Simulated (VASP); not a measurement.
Wanted: the native input for a VASP 6.6.1 run.

```
Task                   : single point
Functional             : PBE
Potentials or basis    : VASP PAW PBE potentials, release 64 (Na_pv, Y_sv, N)
Cutoff                 : 520 eV
k mesh                 : 4 × 4 × 4
Occupations            : gaussian, width 0.1 eV
Spin                   : no spin polarisation
Dipole correction      : no
Further INCAR settings : ALGO = Fast; EDIFF = 1e-06; NBANDS = 43
```

The structure of Na4Y3N lies in POSCAR:

```
Na4Y3N
1.0
    5.0955465900      0.0000000000      0.0000000000
    0.0000000000      5.0955465900      0.0000000000
    0.0000000000      0.0000000000      5.0955465900
Na Y N
4 3 1
Direct
    0.5000000000      0.0000000000      0.0000000000
    0.5000000000      0.5000000000      0.5000000000
    0.0000000000      0.0000000000      0.5000000000
    0.0000000000      0.5000000000      0.0000000000
    0.0000000000      0.5000000000      0.5000000000
    0.5000000000      0.0000000000      0.5000000000
    0.5000000000      0.5000000000      0.0000000000
    0.0000000000      0.0000000000      0.0000000000
```

The cell was built by a generator and needn't be a form met in nature.

The cell isn't the ideal one: species swapped into the LiMg3O4 type (Pm-3m, No. 221).

The input as run:

INCAR

```
SYSTEM = Na4Y3N
ALGO = Fast ; EDIFF = 1E-6
ENCUT = 520 ; GGA = PE
ISIF = 2 ; ISMEAR = 0
LASPH = .TRUE. ; LCHARG = .FALSE.
LREAL = .FALSE. ; LWAVE = .FALSE.
NBANDS = 43 ; NELM = 80
PREC = Accurate ; SIGMA = 0.1
```

KPOINTS

```
k-points
0
G
  4 4 4
  0 0 0
```

Potentials or basis: VASP PAW PBE potentials, release 64 (Na_pv, Y_sv, N).

Launch:

```sh
$ cat potpaw_PBE.64/Na_pv/POTCAR potpaw_PBE.64/Y_sv/POTCAR potpaw_PBE.64/N/POTCAR > POTCAR
$ mpirun -np 1 vasp_std > vasp.out
```

Results of the run:

```
Pressure               : 32.2 GPa
Band gap on the k mesh : none (metal or under the smearing width)
```

Caveat: the pressure on the cell as given is tens of GPa.

It took 2 min on 1 thread of Intel(R) Xeon(R) Platinum 8559C (Emerald Rapids), with other jobs on the host, peak memory 0.28 GiB.
